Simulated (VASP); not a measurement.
All values below come from LDA (Ceperley-Alder, Perdew-Zunger), VASP's LDA PAW potentials (set 64) (plane waves; VASP).

VASP input:

POSCAR:
```
Li2O
1
    1.7757600000     1.0252360000     2.6035340000
   -1.7757600000     1.0252360000     2.6035340000
    0.0000000000    -2.0504710000     2.6035340000
O Li
1 2
Direct
  0.0000000000   0.0000000000   0.0000000000
  0.2500000000   0.2500000000   0.2500000000
  0.7500000000   0.7500000000   0.7500000000
```

**KPOINTS**
```
Automatic mesh
0
Gamma
11 11 11
0 0 0
```

INCAR:
```
# general
SYSTEM  =  Li2O
PREC    =  Accurate
ENCUT   =  400   # plane-wave cut-off (eV)
LREAL   =  .FALSE.
LASPH   =  .TRUE.   # aspherical one-centre terms

# electronic loop
EDIFF   =  1E-6
NELM    =  100   # most electronic steps
ALGO    =  Normal

# smearing
ISMEAR  =  0   # Gaussian
SIGMA   =  0.05

# ions
ISIF    =  2

# output
LWAVE   =  .FALSE.
LCHARG  =  .FALSE.
```

POTCAR, in this order: O Li_sv (LDA.64 set). Program: vasp_std.

At this cut-off the stress carries a Pulay error, which pulls relaxed volumes low.

Question: Predict the energy per atom (σ→0), pressure, band gap (on the k-mesh).

Answer: 
```json
{
 "energy per atom (σ→0)": "-5.162 eV/atom",
 "band gap (on the k-mesh)": "4.22 eV",
 "pressure": "-200.7 kbar"
}
```

OSZICAR:
```
...
DAV:   6    -0.156209526177E+02    0.16848E+01   -0.10401E+01  2964   0.190E+01    0.327E+00
DAV:   7    -0.155254181585E+02    0.95534E-01   -0.40148E-01  3222   0.471E+00    0.147E+00
DAV:   8    -0.154866711176E+02    0.38747E-01   -0.83821E-02  3208   0.314E+00    0.326E-01
DAV:   9    -0.154859320497E+02    0.73907E-03   -0.63645E-03  4178   0.713E-01    0.116E-01
DAV:  10    -0.154862325215E+02   -0.30047E-03   -0.65150E-04  3234   0.271E-01    0.112E-01
DAV:  11    -0.154860672841E+02    0.16524E-03   -0.24988E-04  3244   0.187E-01    0.100E-02
DAV:  12    -0.154860668575E+02    0.42662E-06   -0.32434E-06  4132   0.188E-02
   1 F= -.15486067E+02 E0= -.15486067E+02  d E =-.124946E-22
```

The structure comes from a measured Li2O entry of the Crystallography Open Database, whose conditions weren't checked. It is a rhombohedral cell (R-3m), not the usual cubic antifluorite phase. Its lattice was scaled by 0.98 before the run, which makes the volume 5.9 % smaller than the entry's, and was not relaxed at this level. The negative pressure means that the cell still tends to shrink, though part of it is the Pulay error.
